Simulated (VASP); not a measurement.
# MgCd2S3 (P6/mmm) in VASP: further runs, part 2 of 2

VASP 6.6.1. Earlier steps stand in the parts before.

## 4. Relaxation of cell and atoms, PBE

This run uses another cell than the first one, of 22.17 Å³/atom, 0.998 times its volume.

Input file INCAR:

```
PREC = Normal
ENCUT = 520
EDIFF = 1E-4
ISMEAR = 0
SIGMA = 0.15
LREAL = False
LASPH = True
NELM = 60
ALGO = Fast
ISIF = 3
LWAVE = False
LCHARG = False
GGA = PE
IBRION = 2
NSW = 24
EDIFFG = -0.08
```

Input file KPOINTS:

```
regular mesh
0
Gamma
  4 4 2
```

Input file POSCAR:

```
MgCd2S3
1.0
    3.9153825900      0.0000000000      0.0000000000
    0.0000000000      3.9153825900      0.0000000000
    0.0000000000      0.0000000000      8.6773307000
Mg Cd S
1 2 3
Direct
    0.0000000000      0.0000000000      0.0000000000
    0.5000000000      0.5000000000      0.7922201700
    0.5000000000      0.5000000000      0.2077798300
    0.5000000000      0.5000000000      0.0000000000
    0.5000000000      0.5000000000      0.5000000000
    0.0000000000      0.0000000000      0.5000000000
```

Potentials or basis: VASP PAW PBE potentials, release 64 (Mg, Cd, S).

The run is started by

```
> cat potpaw_PBE.64/Mg/POTCAR potpaw_PBE.64/Cd/POTCAR potpaw_PBE.64/S/POTCAR > POTCAR
> mpirun -np 1 vasp_std > vasp.out
```

OUTCAR:

```text
PREC = Normal
   ENCUT = 520
   EDIFF = 1E-4
   ISMEAR = 0
   LREAL = False
   LASPH = True
   NELM = 60
   ISIF = 3
   GGA = PE
   IBRION = 2
   NSW = 24
   EDIFFG = -0.08

 ion  position               nearest neighbor table
   1  0.000  0.000  0.000-   4 2.77   4 2.77   4 2.77   4 2.77   3 3.30   3 3.30   2 3.30   3 3.30
                             2 3.30   2 3.30   3 3.30   2 3.30
   2  0.500  0.500  0.792-   4 1.80   5 2.54   1 3.30   1 3.30   1 3.30   1 3.30   3 3.61
   3  0.500  0.500  0.208-   4 1.80   5 2.54   1 3.30   1 3.30   1 3.30   1 3.30   2 3.61
   4  0.500  0.500  0.000-   2 1.80   3 1.80   1 2.77   1 2.77   1 2.77   1 2.77
   5  0.500  0.500  0.500-   2 2.54   3 2.54   6 2.77   6 2.77   6 2.77   6 2.77
   6  0.000  0.000  0.500-   5 2.77   5 2.77   5 2.77   5 2.77

  LATTYP: Found a simple tetragonal cell.
 ALAT       =     3.9153825900
 C/A-ratio  =     2.2162152741

  Lattice vectors:

 A1 = (   3.9153825900,   0.0000000000,   0.0000000000)
 A2 = (   0.0000000000,   3.9153825900,   0.0000000000)
 A3 = (   0.0000000000,   0.0000000000,   8.6773307000)

Analysis of symmetry for initial positions (statically):
=====================================================================
 Subroutine PRICEL returns:
 Original cell was already a primitive cell.
[... 211 lines left out ...]

  FORCE on cell =-STRESS in cart. coord.  units (eV):
  Direction    XX          YY          ZZ          XY          YZ          ZX
  --------------------------------------------------------------------------------------
  -------------------------------------------------------------------------------------
  Total       15.8802009     15.8802009      5.5166444      0.0000000      0.0000000      0.0000000
  in kB      122.1958627    122.1958627     42.4497851      0.0000000      0.0000000      0.0000000
  external PRESSURE =      95.6138368 kB  Pullay stress =       0.0000000 kB
[... 61 lines left out ...]
  FREE ENERGIE OF THE ION-ELECTRON SYSTEM (eV)
  ---------------------------------------------------
  free  energy   TOTEN  =        -0.5474795331 eV

  energy  without entropy=       -0.5187301470  energy(sigma->0) =       -0.53310484

[... ionic steps 4 to 21 ...]

--------------------------------------- Ionic step       22  -------------------------------------------

 number of electron      43.9999876 magnetization

------------------------ aborting loop because EDIFF is reached ----------------------------------------
[... 75 lines left out ...]
--------------------------------------- Ionic step       24  -------------------------------------------

 number of electron      43.9999889 magnetization

 Free energy of the ion-electron system (eV)
  ---------------------------------------------------
  ext. energy  EPLUGINS =         0.00000000
  ---------------------------------------------------
  free energy    TOTEN  =       -15.93040267 eV

  energy without entropy =      -15.91025368  energy(sigma->0) =      -15.92032817

 E-fermi :   2.4740     XC(G=0):  -8.8568

 val. band max:        2.4352316928   @ k =   0.5000   0.0000   0.5000
 cond. band min:       2.7450968073   @ k =   0.5000   0.2500   0.5000
 fundamental gap:      0.3098651144
 Fermi energy:         2.4739633725

 k-point     1 :       0.0000    0.0000    0.0000
  band No.  band energies     occupation
      1     -13.4270      2.00000
      2     -11.0973      2.00000
      3      -6.6199      2.00000
      4      -5.9394      2.00000
      5      -5.9388      2.00000
      6      -5.8801      2.00000
[... 370 lines left out ...]
  FREE ENERGIE OF THE ION-ELECTRON SYSTEM (eV)
  ---------------------------------------------------
  free  energy   TOTEN  =       -15.9304026661 eV

  energy  without entropy=      -15.9102536764  energy(sigma->0) =      -15.92032817

 reached required accuracy - stopping structural energy minimisation
```

OSZICAR:

```text
N       E                     dE             d eps       ncg     rms          rms(c)
DAV:   1     0.316826880387E+03    0.31683E+03   -0.21250E+04   632   0.153E+03
DAV:   2     0.159741198642E+02   -0.30085E+03   -0.29370E+03   694   0.357E+02
DAV:   3    -0.696972610839E+01   -0.22944E+02   -0.22339E+02   770   0.926E+01
[... 295 lines left out ...]
DAV:   1    -0.159391470428E+02   -0.11729E-01   -0.20370E+00   630   0.809E+00    0.718E-01
RMM:   2    -0.159317182858E+02    0.74288E-02   -0.26347E-02   627   0.116E+00    0.289E-01
RMM:   3    -0.159306542063E+02    0.10641E-02   -0.45849E-03   630   0.380E-01    0.169E-01
RMM:   4    -0.159304496033E+02    0.20460E-03   -0.75038E-04   561   0.168E-01    0.656E-02
RMM:   5    -0.159304026661E+02    0.46937E-04   -0.18888E-04   356   0.816E-02
  24 F= -.15930403E+02 E0= -.15920328E+02  d E =-.299201E-02
```

CONTCAR:

```text
MgCd2S3
   1.00000000000000
     3.5080636707486055   -0.0000000000000000   -0.0000000000000000
    -0.0000000000000000    3.5080636707486055    0.0000000000000000
     0.0000000000000000    0.0000000000000000   12.4673145498571980
  Mg              Cd              S
     1     2     3
Direct
     0.0000000000000000    1.0000000000000000    0.0000000000000000
     0.5000000000000000    0.5000000000000000    0.7217063748197169
     0.5000000000000000    0.5000000000000000    0.2782936251802830
     0.5000000000000000    0.5000000000000000    0.0000000000000000
     0.5000000000000000    0.5000000000000000    0.5000000000000000
     0.0000000000000000    1.0000000000000000    0.5000000000000000

  0.00000000E+00  0.00000000E+00  0.00000000E+00
  0.00000000E+00  0.00000000E+00  0.00000000E+00
  0.00000000E+00  0.00000000E+00  0.00000000E+00
  0.00000000E+00  0.00000000E+00  0.00000000E+00
  0.00000000E+00  0.00000000E+00  0.00000000E+00
  0.00000000E+00  0.00000000E+00  0.00000000E+00
```

Run time: 5.4 min. Hardware: 1 thread of Intel Xeon Platinum 8488C (Sapphire Rapids), shared host; peak memory 0.19 GiB.

What came out:

| Property | Result |
| --- | --- |
| Free energy | -15.9304 eV |
| Relaxed volume | 25.57 Å³/atom |
| Relaxed cell | a = 3.508 Å, b = 3.508 Å, c = 12.467 Å, α = 90.00°, β = 90.00°, γ = 90.00° |
| Space group after relaxing (to 0.05 Å) | P4/mmm (No. 123) |
| Energy gained by relaxing | 1894.8 meV/atom |
| Ionic steps | 24 |
| Pressure after relaxing | -0.1 GPa |
| Largest force after relaxing | 0.010 eV/Å |
| Band gap on the k mesh | none (metal or under the smearing width) |

Forces on the atoms (eV/Å):
```
Mg   0.000  0.000  0.000
Cd   0.000  0.000  0.010
Cd   0.000  0.000 -0.010
S    0.000  0.000  0.000
S    0.000  0.000  0.000
S    0.000  0.000  0.000
```

Stress tensor (GPa, compression positive):
```
-0.30  0.00  0.00
 0.00 -0.30  0.00
 0.00  0.00  0.29
```

The path:
| step | energy change (eV) | largest force (eV/Å) | pressure (GPa) | volume (Å³) |
| --- | --- | --- | --- | --- |
| 1 | 0.0000 | 21.1842 | 28.92 | 133.03 |
| 2 | 86.9592 | 2.6778 | 9.56 | 208.21 |
| 3 | 4.0140 | 3.0474 | 4.00 | 206.18 |
| 4 | -9.6846 | 1.5367 | -4.42 | 204.75 |
| 5 | -8.8475 | 1.5539 | -1.84 | 169.31 |
| 6 | -9.8558 | 1.6228 | -2.93 | 180.34 |
| 7 | -9.8034 | 1.6666 | -2.98 | 186.82 |
| 8 | -9.6935 | 1.8856 | -3.13 | 195.81 |
| 9 | -10.9579 | 0.5474 | -2.89 | 180.05 |
| 10 | -11.0192 | 0.3571 | -2.43 | 176.87 |
| 11 | -11.0236 | 0.3150 | -2.21 | 176.02 |
| 12 | -11.1168 | 0.6338 | 0.78 | 164.86 |
| 13 | -11.1172 | 0.6301 | 0.73 | 165.58 |
| 14 | -11.1168 | 0.6068 | 0.54 | 166.20 |
| 15 | -11.1636 | 0.5451 | 0.06 | 165.80 |
| 16 | -11.2465 | 0.5007 | -0.61 | 164.47 |
| 17 | -11.1860 | 0.2935 | -1.96 | 161.24 |
| 18 | -11.2494 | 0.4762 | -0.95 | 163.48 |
| 19 | -11.2751 | 0.3696 | -0.99 | 162.42 |
| 20 | -11.3314 | 0.1961 | -0.68 | 159.26 |
| 21 | -11.3651 | 0.0913 | -0.25 | 153.05 |
| 22 | -11.3657 | 0.0147 | -0.39 | 154.40 |
| 23 | -11.3659 | 0.0433 | -0.49 | 154.10 |
| 24 | -11.3689 | 0.0105 | -0.10 | 153.43 |

Final structure:
```xyz
6
Lattice="3.5081 0.0000 0.0000 0.0000 3.5081 0.0000 0.0000 0.0000 12.4673" Properties=species:S:1:pos:R:3 pbc="T T T"
Mg    0.0000    3.5081    0.0000
Cd    1.7540    1.7540    8.9977
Cd    1.7540    1.7540    3.4696
S     1.7540    1.7540    0.0000
S     1.7540    1.7540    6.2337
S     0.0000    3.5081    6.2337
```

Levels at points of the mesh, in eV from the Fermi level:
```tsv
k point	band 17	band 18	band 19	band 20	band 21	band 22	band 23	band 24	band 25	band 26
(0.00, 0.00, 0.00)	-4.32	-3.91	-2.30	-2.30	-1.42	0.40	0.95	3.11	3.47	3.47
(0.50, 0.00, 0.00)	-2.75	-2.26	-2.01	-1.92	-1.39	-1.19	-1.06	0.36	0.45	0.47
(0.50, 0.50, 0.00)	-4.97	-2.99	-2.16	-1.69	0.68	1.18	1.65	1.65	2.50	2.60
(0.00, 0.00, 0.50)	-4.69	-2.62	-2.61	-2.30	-2.30	0.35	1.77	2.76	3.47	3.47
(0.50, 0.00, 0.50)	-2.74	-2.26	-2.01	-1.92	-1.19	-1.06	-0.75	-0.31	-0.04	1.03
(0.50, 0.50, 0.50)	-4.97	-2.99	-2.17	-1.69	0.68	1.57	1.83	1.83	1.98	2.18
```

Caveat: the k mesh is coarse (spacing up to 0.40 Å⁻¹), so the values aren't converged; the volume moved by over 15 % at a fixed basis, so the end points are rough; the relaxation stopped at a loose force limit of 0.08 eV/Å, so its end isn't a converged minimum.
